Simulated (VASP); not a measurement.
Method: r2SCAN meta-GGA, VASP's PBE PAW potentials (set 64) (plane waves; VASP).

The input files of a VASP run:

### POSCAR
```
Y(001) slab
1.0
  3.6843743769   0.0000000000   0.0000000000
 -1.8421871884   3.1907620862   0.0000000000
  0.0000000000   0.0000000000  26.2103853660
Y
4
Cart
  1.8421890307   1.0635862985  11.6862148401
 -0.0000018422   2.1271757877   8.8482329438
  1.8421890307   1.0635862985  17.3621524222
 -0.0000018422   2.1271757877  14.5241705259
```

### INCAR
```
ENCUT=400
SYSTEM=Y(001) slab
METAGGA=R2SCAN
ISMEAR=1   ! Methfessel-Paxton
ALGO=Normal
EDIFFG=-0.03   ! ionic stop
LMIXTAU=T
IDIPOL=3
PREC=Normal
EDIFF=1E-5
NELMIN=4
ISIF=2   ! forces and stress, cell fixed
NELM=100   ! most electronic steps
LCHARG=F
LREAL=F
LMAXMIX=4
SIGMA=0.1   ! width (eV)
LWAVE=T
NSW=50
LDIPOL=T
LASPH=T   ! aspherical one-centre terms
IBRION=2   ! conjugate gradients
DIPOL=0.5 0.5 0.5
```

KPOINTS:
```
Automatic mesh
0
Gamma
9 9 1
0 0 0
```

POTCAR, in this order: Y_sv (PBE.64 set). Program: vasp_std.

Output

### OSZICAR
```
...
DAV:  80    -0.795999720540E+02    0.86058E-03   -0.56973E-06   336   0.201E-02    0.101E-01
DAV:  81    -0.796011449914E+02   -0.11729E-02   -0.53829E-05   488   0.404E-02    0.543E-02
DAV:  82    -0.796022315570E+02   -0.10866E-02   -0.17770E-05   380   0.417E-02    0.691E-02
DAV:  83    -0.796020546252E+02    0.17693E-03   -0.25539E-06   330   0.109E-02    0.664E-02
DAV:  84    -0.796048472007E+02   -0.27926E-02   -0.49969E-05   594   0.605E-02    0.585E-02
DAV:  85    -0.796001178852E+02    0.47293E-02   -0.23585E-04   648   0.132E-01    0.305E-02
DAV:  86    -0.795933558418E+02    0.67620E-02   -0.41522E-04   688   0.180E-01    0.681E-02
DAV:  87    -0.795770762082E+02    0.16280E-01   -0.25413E-03   652   0.428E-01    0.508E-02
DAV:  88    -0.795574096370E+02    0.19667E-01   -0.56602E-03   688   0.623E-01    0.159E-01
DAV:  89    -0.795482445972E+02    0.91650E-02   -0.16180E-03   706   0.332E-01    0.156E-01
DAV:  90    -0.795408756841E+02    0.73689E-02   -0.94575E-04   720   0.240E-01    0.151E-01
DAV:  91    -0.795545586931E+02   -0.13683E-01   -0.21665E-03   634   0.375E-01    0.130E-01
DAV:  92    -0.795546752545E+02   -0.11656E-03   -0.89425E-05   640   0.402E-02    0.791E-02
DAV:  93    -0.795570346061E+02   -0.23594E-02   -0.82542E-05   654   0.795E-02    0.944E-02
DAV:  94    -0.795566726589E+02    0.36195E-03   -0.30468E-06   330   0.118E-02    0.896E-02
DAV:  95    -0.795568815701E+02   -0.20891E-03   -0.10171E-06   330   0.643E-03    0.865E-02
DAV:  96    -0.795583508660E+02   -0.14693E-02   -0.39377E-05   520   0.308E-02    0.497E-02
DAV:  97    -0.795500564624E+02    0.82944E-02   -0.91428E-04   628   0.252E-01    0.301E-02
DAV:  98    -0.795481837189E+02    0.18727E-02   -0.11500E-04   708   0.720E-02    0.568E-02
DAV:  99    -0.795467141508E+02    0.14696E-02   -0.70903E-05   640   0.761E-02    0.337E-02
DAV: 100    -0.795457734521E+02    0.94070E-03   -0.18391E-05   468   0.336E-02
   1 F= -.79545773E+02 E0= -.79546218E+02  d E =-.795458E+02
       N       E                     dE             d eps       ncg     rms          rms(c)
DAV:   1    -0.795442175737E+02    0.24966E-02   -0.23209E-01   624   0.310E+00    0.274E-01
DAV:   2    -0.795411468572E+02    0.30707E-02   -0.15375E-02   740   0.718E-01    0.386E-01
DAV:   3    -0.795390431183E+02    0.21037E-02   -0.30890E-03  1022   0.194E-01    0.147E-01
DAV:   4    -0.795354363327E+02    0.36068E-02   -0.11738E-03   738   0.273E-01    0.617E-02
DAV:   5    -0.795290170559E+02    0.64193E-02   -0.67513E-04   670   0.207E-01    0.518E-02
DAV:   6    -0.795297888050E+02   -0.77175E-03   -0.36192E-05   652   0.335E-02    0.639E-02
DAV:   7    -0.795260536723E+02    0.37351E-02   -0.20139E-04   666   0.104E-01    0.743E-02
DAV:   8    -0.795123251805E+02    0.13728E-01   -0.27466E-03   624   0.413E-01    0.555E-02
DAV:   9    -0.794923804007E+02    0.19945E-01   -0.49272E-03   660   0.473E-01    0.973E-02
DAV:  10    -0.794951918707E+02   -0.28115E-02   -0.42535E-04   708   0.103E-01    0.152E-01
DAV:  11    -0.794977128691E+02   -0.25210E-02   -0.91112E-05   584   0.673E-02    0.159E-01
DAV:  12    -0.794987903522E+02   -0.10775E-02   -0.29913E-05   564   0.294E-02    0.143E-01
DAV:  13    -0.794813083894E+02    0.17482E-01   -0.48532E-03   626   0.429E-01    0.136E-01
DAV:  14    -0.794813359204E+02   -0.27531E-04   -0.31188E-04   662   0.585E-02    0.181E-01
DAV:  15    -0.794808521607E+02    0.48376E-03   -0.10651E-05   570   0.204E-02    0.184E-01
DAV:  16    -0.794802911164E+02    0.56104E-03   -0.71228E-06   452   0.182E-02    0.184E-01
DAV:  17    -0.794805560677E+02   -0.26495E-03   -0.24246E-06   388   0.100E-02    0.184E-01
DAV:  18    -0.794792977985E+02    0.12583E-02   -0.30889E-05   498   0.287E-02    0.186E-01
DAV:  19    -0.794789811530E+02    0.31665E-03   -0.35580E-06   416   0.136E-02    0.188E-01
DAV:  20    -0.794784622464E+02    0.51891E-03   -0.10886E-05   442   0.188E-02    0.184E-01
DAV:  21    -0.794770173683E+02    0.14449E-02   -0.18597E-04   536   0.764E-02    0.177E-01
DAV:  22    -0.794812075056E+02   -0.41901E-02   -0.53538E-04   624   0.133E-01    0.167E-01
DAV:  23    -0.794768478604E+02    0.43596E-02   -0.54841E-04   624   0.141E-01    0.139E-01
DAV:  24    -0.794761090515E+02    0.73881E-03   -0.86304E-05   622   0.500E-02    0.895E-02
DAV:  25    -0.794755539595E+02    0.55509E-03   -0.16548E-05   494   0.237E-02    0.913E-02
DAV:  26    -0.794763375719E+02   -0.78361E-03   -0.19597E-05   442   0.269E-02    0.884E-02
DAV:  27    -0.794749703385E+02    0.13672E-02   -0.54387E-05   436   0.427E-02    0.792E-02
DAV:  28    -0.794745860578E+02    0.38428E-03   -0.15714E-05   474   0.238E-02    0.704E-02
DAV:  29    -0.794742420263E+02    0.34403E-03   -0.82739E-06   452   0.156E-02    0.769E-02
DAV:  30    -0.794743545748E+02   -0.11255E-03   -0.19437E-05   444   0.298E-02    0.853E-02
DAV:  31    -0.794726887569E+02    0.16658E-02   -0.22767E-04   528   0.754E-02    0.138E-01
DAV:  32    -0.794729226626E+02   -0.23391E-03   -0.27107E-05   578   0.270E-02    0.151E-01
DAV:  33    -0.794729510368E+02   -0.28374E-04   -0.30241E-06   394   0.121E-02    0.153E-01
DAV:  34    -0.794732754470E+02   -0.32441E-03   -0.41918E-05   434   0.348E-02    0.124E-01
DAV:  35    -0.794733553974E+02   -0.79950E-04   -0.19082E-05   436   0.320E-02    0.896E-02
DAV:  36    -0.794730235374E+02    0.33186E-03   -0.20922E-05   436   0.332E-02    0.867E-02
DAV:  37    -0.794738326770E+02   -0.80914E-03   -0.12441E-04   432   0.659E-02    0.835E-02
DAV:  38    -0.794736779455E+02    0.15473E-03   -0.88666E-06   436   0.202E-02    0.850E-02
DAV:  39    -0.794751937764E+02   -0.15158E-02   -0.22453E-04   528   0.955E-02    0.833E-02
DAV:  40    -0.794731173654E+02    0.20764E-02   -0.52430E-04   528   0.148E-01    0.817E-02
DAV:  41    -0.794714570070E+02    0.16604E-02   -0.90049E-04   528   0.168E-01    0.871E-02
DAV:  42    -0.794713868388E+02    0.70168E-04   -0.63483E-05   636   0.333E-02    0.948E-02
DAV:  43    -0.794714411621E+02   -0.54323E-04   -0.16978E-06   380   0.822E-03    0.939E-02
DAV:  44    -0.794714862932E+02   -0.45131E-04   -0.46748E-06   414   0.145E-02    0.924E-02
DAV:  45    -0.794711004486E+02    0.38584E-03   -0.18365E-04   528   0.873E-02    0.111E-01
DAV:  46    -0.794711464577E+02   -0.46009E-04   -0.26824E-05   440   0.348E-02    0.115E-01
DAV:  47    -0.794712382990E+02   -0.91841E-04   -0.99345E-05   432   0.744E-02    0.110E-01
DAV:  48    -0.794707161221E+02    0.52218E-03   -0.10112E-04   432   0.701E-02    0.125E-01
DAV:  49    -0.794707534939E+02   -0.37372E-04   -0.87883E-06   530   0.169E-02    0.128E-01
DAV:  50    -0.794707618639E+02   -0.83700E-05   -0.37587E-06   420   0.150E-02
   2 F= -.79470762E+02 E0= -.79471020E+02  d E =0.750116E-01
       N       E                     dE             d eps       ncg     rms          rms(c)
DAV:   1    -0.794564211509E+02    0.14332E-01   -0.20826E+00   624   0.930E+00    0.902E-01
DAV:   2    -0.794781540962E+02   -0.21733E-01   -0.14630E-01   816   0.211E+00    0.123E+00
DAV:   3    -0.794736954553E+02    0.44586E-02   -0.38435E-02  1014   0.647E-01    0.450E-01
DAV:   4    -0.794703011593E+02    0.33943E-02   -0.85527E-03   688   0.575E-01    0.186E-01
DAV:   5    -0.794737894201E+02   -0.34883E-02   -0.18745E-03   642   0.281E-01    0.886E-02
DAV:   6    -0.794732100030E+02    0.57942E-03   -0.12399E-03   678   0.229E-01    0.119E-01
DAV:   7    -0.794732502819E+02   -0.40279E-04   -0.27802E-04   780   0.113E-01    0.940E-02
DAV:   8    -0.794726685151E+02    0.58177E-03   -0.26422E-04   544   0.108E-01    0.527E-02
DAV:   9    -0.794730703027E+02   -0.40179E-03   -0.67378E-04   572   0.161E-01    0.293E-02
DAV:  10    -0.794732554400E+02   -0.18514E-03   -0.22694E-04   572   0.125E-01    0.333E-02
DAV:  11    -0.794727330138E+02    0.52243E-03   -0.24883E-04   604   0.116E-01    0.377E-02
DAV:  12    -0.794735849334E+02   -0.85192E-03   -0.31641E-04   540   0.125E-01    0.277E-02
DAV:  13    -0.794735581538E+02    0.26780E-04   -0.21155E-05   558   0.244E-02    0.269E-02
DAV:  14    -0.794735542792E+02    0.38746E-05   -0.14196E-05   462   0.290E-02
   3 F= -.79473554E+02 E0= -.79473727E+02  d E =0.722192E-01
```

**OUTCAR**
```
------------------------ aborting loop because EDIFF is reached ----------------------------------------
  FORCE on cell =-STRESS in cart. coord.  units (eV):
  Direction    XX          YY          ZZ          XY          YZ          ZX
  --------------------------------------------------------------------------------------
  Total       -1.2389378     -1.2389380     -0.2974343     -0.0000000      0.0000000      0.0000000
  in kB       -6.4421156     -6.4421167     -1.5465718     -0.0000000      0.0000000      0.0000000
  external PRESSURE =      -4.8102680 kB  Pullay stress =       0.0000000 kB
  volume of cell :      308.13
      direct lattice vectors                 reciprocal lattice vectors
     3.684374377  0.000000000  0.000000000     0.271416501  0.156702376  0.000000000
    -1.842187188  3.190762086  0.000000000     0.000000000  0.313404752  0.000000000
     0.000000000  0.000000000 26.210385366     0.000000000  0.000000000  0.038152816
 POSITION                                       TOTAL-FORCE (eV/Angst)
 -----------------------------------------------------------------------------------
      1.84219      1.06359     11.66170        -0.000000      0.000000      0.028700
     -0.00000      2.12718      8.85524         0.000000     -0.000000      0.026576
      1.84219      1.06359     17.35514        -0.000000      0.000000     -0.026576
     -0.00000      2.12718     14.54869         0.000000     -0.000000     -0.028700
 -----------------------------------------------------------------------------------
    total drift:                                0.000000      0.000000      0.000000
  FREE ENERGIE OF THE ION-ELECTRON SYSTEM (eV)
  ---------------------------------------------------
  free  energy   TOTEN  =       -79.4735542792 eV

  energy  without entropy=      -79.4740722387  energy(sigma->0) =      -79.47372693

 reached required accuracy - stopping structural energy minimisation
```
(Selected blocks of OUTCAR.)

CONTCAR:
```
Y(001) slab
   1.00000000000000
     3.6843743769000001    0.0000000000000000    0.0000000000000000
    -1.8421871884000001    3.1907620861999999    0.0000000000000000
     0.0000000000000000    0.0000000000000000   26.2103853660000006
  Y
     4
Direct
     0.6666669999999968    0.3333330000000032    0.4449266863883529
     0.3333330000000032    0.6666669999999968    0.3378524143151241
     0.6666669999999968    0.3333330000000032    0.6621475856848759
     0.3333330000000032    0.6666669999999968    0.5550733136116470
```

The cell is a thin slab with vacuum, built from Y (hcp): (001) face. The first ionic step ran out of its 100 electronic steps before reaching self-consistency, so its energy is unreliable and the rise to the second step isn't a real effect of moving the atoms. The second and third steps did reach EDIFF.
